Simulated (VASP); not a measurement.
All values below come from SCAN meta-GGA, VASP's PBE PAW potentials (set 64) (plane waves; VASP).

The input files of a VASP run:

File POSCAR:
```
PbI2
1.0
  4.5550000000   0.0000000000   0.0000000000
 -2.2775000000   3.9447460000   0.0000000000
  0.0000000000   0.0000000000   6.9770000000
Pb I
1 2
Cart
  0.0000000000   0.0000000000   0.0000000000
 -0.0000022775   2.6298319816   1.8489050000
  2.2775022775   1.3149140184   5.1280950000
```

File KPOINTS:
```
Automatic mesh
0
Gamma
5 5 3
0 0 0
```

**INCAR**
```
ALGO  =  Normal
EDIFF  =  1E-6
EDIFFG  =  -0.02
ENCUT  =  400
IBRION  =  2
ISIF  =  3
ISMEAR  =  0
LASPH  =  .TRUE.
LCHARG  =  .FALSE.
LMAXMIX  =  4
LMIXTAU  =  .TRUE.
LREAL  =  .FALSE.
LWAVE  =  .FALSE.
METAGGA  =  SCAN
NELM  =  100
NSW  =  60
PREC  =  Accurate
SIGMA  =  0.05
SYSTEM  =  PbI2
```

POTCAR, in this order: Pb_d I (PBE.64 set). Program: vasp_std.

What VASP printed:

File OSZICAR:
```
...
DAV:   4    -0.156925691116E+03   -0.59348E+00   -0.59284E+00   592   0.221E+01
DAV:   5    -0.156933245236E+03   -0.75541E-02   -0.75538E-02   528   0.205E+00    0.287E+00
DAV:   6    -0.153823844166E+03    0.31094E+01   -0.25543E+00   520   0.278E+01    0.257E+00
DAV:   7    -0.151231500659E+03    0.25923E+01   -0.46397E-01   432   0.840E+00    0.162E+00
DAV:   8    -0.151055120356E+03    0.17638E+00   -0.30853E-01   432   0.583E+00    0.296E-01
DAV:   9    -0.150928044157E+03    0.12708E+00   -0.39477E-01   432   0.622E+00    0.398E-01
DAV:  10    -0.150988276308E+03   -0.60232E-01   -0.29111E-02   432   0.171E+00    0.232E-01
DAV:  11    -0.151075562528E+03   -0.87286E-01   -0.51148E-02   432   0.208E+00    0.941E-02
DAV:  12    -0.151075129323E+03    0.43321E-03   -0.24033E-02   476   0.149E+00    0.863E-02
DAV:  13    -0.151079224269E+03   -0.40949E-02   -0.59359E-03   432   0.699E-01    0.493E-02
DAV:  14    -0.151075436759E+03    0.37875E-02   -0.44522E-03   432   0.713E-01    0.669E-02
DAV:  15    -0.151080694128E+03   -0.52574E-02   -0.42491E-03   432   0.672E-01    0.196E-02
DAV:  16    -0.151080015176E+03    0.67895E-03   -0.46432E-04   440   0.213E-01    0.259E-02
DAV:  17    -0.151080793093E+03   -0.77792E-03   -0.82822E-04   434   0.277E-01    0.523E-03
DAV:  18    -0.151080829029E+03   -0.35936E-04   -0.51531E-05   440   0.735E-02    0.500E-03
DAV:  19    -0.151080831787E+03   -0.27574E-05   -0.22672E-06   436   0.152E-02    0.430E-03
DAV:  20    -0.151080832354E+03   -0.56710E-06   -0.17705E-07   232   0.478E-03
   1 F= -.15108083E+03 E0= -.15108083E+03  d E =-.151081E+03
       N       E                     dE             d eps       ncg     rms          rms(c)
DAV:   1    -0.151324749305E+03   -0.24392E+00   -0.87808E+00   538   0.446E+01    0.272E+00
DAV:   2    -0.151125775641E+03    0.19897E+00   -0.43242E-01   542   0.977E+00    0.106E+00
DAV:   3    -0.151067990438E+03    0.57785E-01   -0.18980E-01   510   0.563E+00    0.289E-01
DAV:   4    -0.151085223223E+03   -0.17233E-01   -0.49949E-02   432   0.207E+00    0.242E-01
DAV:   5    -0.151089295783E+03   -0.40726E-02   -0.10389E-02   432   0.758E-01    0.152E-01
DAV:   6    -0.151090911382E+03   -0.16156E-02   -0.36313E-03   432   0.444E-01    0.416E-02
DAV:   7    -0.151090867129E+03    0.44252E-04   -0.16060E-03   432   0.324E-01    0.253E-02
DAV:   8    -0.151091189945E+03   -0.32282E-03   -0.40327E-04   436   0.167E-01    0.455E-03
DAV:   9    -0.151091229563E+03   -0.39618E-04   -0.86104E-05   432   0.996E-02    0.406E-03
DAV:  10    -0.151091233067E+03   -0.35038E-05   -0.42246E-06   460   0.215E-02    0.312E-03
DAV:  11    -0.151091235129E+03   -0.20617E-05   -0.33681E-06   432   0.199E-02    0.239E-03
DAV:  12    -0.151091244809E+03   -0.96803E-05   -0.51781E-06   432   0.274E-02    0.153E-03
DAV:  13    -0.151091244971E+03   -0.16264E-06   -0.36254E-07   300   0.737E-03
   2 F= -.15109124E+03 E0= -.15109124E+03  d E =-.104126E-01
       N       E                     dE             d eps       ncg     rms          rms(c)
DAV:   1    -0.151099339937E+03   -0.80951E-02   -0.26666E-01   538   0.740E+00    0.493E-01
DAV:   2    -0.151092983335E+03    0.63566E-02   -0.13870E-02   534   0.178E+00    0.188E-01
DAV:   3    -0.151091702066E+03    0.12813E-02   -0.57124E-03   550   0.984E-01    0.581E-02
DAV:   4    -0.151091757512E+03   -0.55446E-04   -0.12788E-03   432   0.340E-01    0.394E-02
DAV:   5    -0.151091856108E+03   -0.98596E-04   -0.43211E-04   432   0.154E-01    0.248E-02
DAV:   6    -0.151091752040E+03    0.10407E-03   -0.84239E-05   432   0.673E-02    0.665E-03
DAV:   7    -0.151091741490E+03    0.10550E-04   -0.19973E-05   442   0.397E-02    0.410E-03
DAV:   8    -0.151091740721E+03    0.76906E-06   -0.88374E-06   432   0.257E-02
   3 F= -.15109174E+03 E0= -.15109174E+03  d E =-.109084E-01
       N       E                     dE             d eps       ncg     rms          rms(c)
DAV:   1    -0.151091844405E+03   -0.10292E-03   -0.35721E-03   538   0.864E-01    0.568E-02
DAV:   2    -0.151091716392E+03    0.12801E-03   -0.18757E-04   536   0.206E-01    0.217E-02
DAV:   3    -0.151091687543E+03    0.28849E-04   -0.74608E-05   550   0.113E-01    0.662E-03
DAV:   4    -0.151091704098E+03   -0.16555E-04   -0.14618E-05   432   0.364E-02    0.444E-03
DAV:   5    -0.151091713785E+03   -0.96867E-05   -0.51358E-06   432   0.166E-02    0.276E-03
DAV:   6    -0.151091728761E+03   -0.14976E-04   -0.11760E-06   240   0.846E-03    0.504E-04
DAV:   7    -0.151091730007E+03   -0.12457E-05   -0.27716E-07   228   0.494E-03    0.281E-04
DAV:   8    -0.151091730243E+03   -0.23589E-06   -0.11607E-07   220   0.397E-03
   4 F= -.15109173E+03 E0= -.15109173E+03  d E =-.108979E-01
       N       E                     dE             d eps       ncg     rms          rms(c)
DAV:   1    -0.151092223634E+03   -0.49363E-03   -0.27781E-02   440   0.168E+00    0.997E-02
DAV:   2    -0.151092099945E+03    0.12369E-03   -0.13072E-03   458   0.412E-01    0.473E-02
DAV:   3    -0.151092033238E+03    0.66707E-04   -0.18791E-04   498   0.188E-01    0.192E-02
DAV:   4    -0.151092037779E+03   -0.45410E-05   -0.57349E-05   432   0.931E-02    0.837E-03
DAV:   5    -0.151092056310E+03   -0.18530E-04   -0.43896E-05   432   0.621E-02    0.433E-03
DAV:   6    -0.151092072482E+03   -0.16172E-04   -0.56104E-06   432   0.184E-02    0.274E-03
DAV:   7    -0.151092077817E+03   -0.53352E-05   -0.90075E-07   242   0.101E-02    0.133E-03
DAV:   8    -0.151092080548E+03   -0.27305E-05   -0.74814E-07   240   0.908E-03    0.617E-04
DAV:   9    -0.151092080080E+03    0.46792E-06   -0.17593E-07   222   0.528E-03
   5 F= -.15109208E+03 E0= -.15109208E+03  d E =-.349837E-03
       N       E                     dE             d eps       ncg     rms          rms(c)
DAV:   1    -0.151094145040E+03   -0.20645E-02   -0.24980E-01   440   0.504E+00    0.299E-01
DAV:   2    -0.151093317219E+03    0.82782E-03   -0.11758E-02   458   0.123E+00    0.142E-01
DAV:   3    -0.151092802921E+03    0.51430E-03   -0.16658E-03   498   0.557E-01    0.578E-02
DAV:   4    -0.151092765871E+03    0.37050E-04   -0.52153E-04   432   0.282E-01    0.254E-02
DAV:   5    -0.151092826405E+03   -0.60534E-04   -0.36869E-04   432   0.181E-01    0.130E-02
DAV:   6    -0.151092908690E+03   -0.82285E-04   -0.47262E-05   432   0.536E-02    0.814E-03
DAV:   7    -0.151092929858E+03   -0.21168E-04   -0.90010E-06   448   0.302E-02    0.448E-03
DAV:   8    -0.151092939312E+03   -0.94543E-05   -0.60302E-06   432   0.237E-02    0.187E-03
DAV:   9    -0.151092937800E+03    0.15124E-05   -0.21704E-06   352   0.148E-02    0.172E-03
DAV:  10    -0.151092939967E+03   -0.21665E-05   -0.11378E-06   336   0.114E-02    0.483E-04
DAV:  11    -0.151092940512E+03   -0.54585E-06   -0.19338E-07   238   0.516E-03
   6 F= -.15109294E+03 E0= -.15109294E+03  d E =-.121027E-02
       N       E                     dE             d eps       ncg     rms          rms(c)
DAV:   1    -0.151098139542E+03   -0.51996E-02   -0.99685E-01   440   0.101E+01    0.599E-01
DAV:   2    -0.151095731641E+03    0.24079E-02   -0.46792E-02   458   0.244E+00    0.285E-01
DAV:   3    -0.151093684755E+03    0.20469E-02   -0.64491E-03   498   0.109E+00    0.117E-01
DAV:   4    -0.151093453568E+03    0.23119E-03   -0.21719E-03   432   0.586E-01    0.522E-02
DAV:   5    -0.151093618312E+03   -0.16474E-03   -0.13821E-03   432   0.351E-01    0.255E-02
DAV:   6    -0.151093869838E+03   -0.25153E-03   -0.18617E-04   432   0.106E-01    0.159E-02
DAV:   7    -0.151093925696E+03   -0.55858E-04   -0.34975E-05   446   0.597E-02    0.880E-03
DAV:   8    -0.151093945745E+03   -0.20049E-04   -0.20584E-05   432   0.443E-02    0.358E-03
DAV:   9    -0.151093943136E+03    0.26098E-05   -0.83190E-06   432   0.289E-02    0.363E-03
DAV:  10    -0.151093947880E+03   -0.47448E-05   -0.55892E-06   432   0.249E-02    0.754E-04
DAV:  11    -0.151093948868E+03   -0.98771E-06   -0.12634E-06   336   0.125E-02
   7 F= -.15109395E+03 E0= -.15109395E+03  d E =-.221863E-02
```

OUTCAR:
```
------------------------ aborting loop because EDIFF is reached ----------------------------------------
  FORCE on cell =-STRESS in cart. coord.  units (eV):
  Direction    XX          YY          ZZ          XY          YZ          ZX
  --------------------------------------------------------------------------------------
  Total        0.0090822      0.0090822      0.0294369     -0.0000000     -0.0000000      0.0000000
  in kB        0.1114011      0.1114011      0.3610688     -0.0000000     -0.0000000      0.0000000
  external PRESSURE =       0.1946236 kB  Pullay stress =       0.0000000 kB
  volume of cell :      130.62
      direct lattice vectors                 reciprocal lattice vectors
     4.598847331 -0.000000000  0.000000000     0.217445792  0.125542377  0.000000000
    -2.299423666  3.982718911 -0.000000000     0.000000000  0.251084754  0.000000000
     0.000000000 -0.000000000  7.131554467     0.000000000  0.000000000  0.140221884
 POSITION                                       TOTAL-FORCE (eV/Angst)
 -----------------------------------------------------------------------------------
      0.00000      0.00000     -0.00000         0.000000      0.000000     -0.000000
     -0.00000      2.65515      1.86783         0.000000      0.000000     -0.015135
      2.29943      1.32757      5.26373        -0.000000     -0.000000      0.015135
 -----------------------------------------------------------------------------------
    total drift:                               -0.000000      0.000000      0.000000
  FREE ENERGIE OF THE ION-ELECTRON SYSTEM (eV)
  ---------------------------------------------------
  free  energy   TOTEN  =      -151.0939488681 eV

  energy  without entropy=     -151.0939488681  energy(sigma->0) =     -151.09394887

 reached required accuracy - stopping structural energy minimisation
```
(Selected blocks of OUTCAR.)

**CONTCAR**
```
PbI2
   1.00000000000000
     4.5988473313808527   -0.0000000000000000    0.0000000000000000
    -2.2994236656904263    3.9827189110985706   -0.0000000000000000
     0.0000000000000000   -0.0000000000000001    7.1315544670986455
  Pb              I
     1     2
Direct
     0.0000000000000000    0.0000000000000000    0.0000000000000000
     0.3333330000000032    0.6666669999999968    0.2619099593174603
     0.6666669999999968    0.3333330000000032    0.7380900406825399
```

Energy and stress use the plane-wave basis of the starting cell.

The structure comes from a measured PbI2 entry (P-3m1) of the Crystallography Open Database, whose conditions weren't checked. This run relaxes it. Symmetry was kept, so distortions that lower it aren't found. The start is the result of an earlier pass.
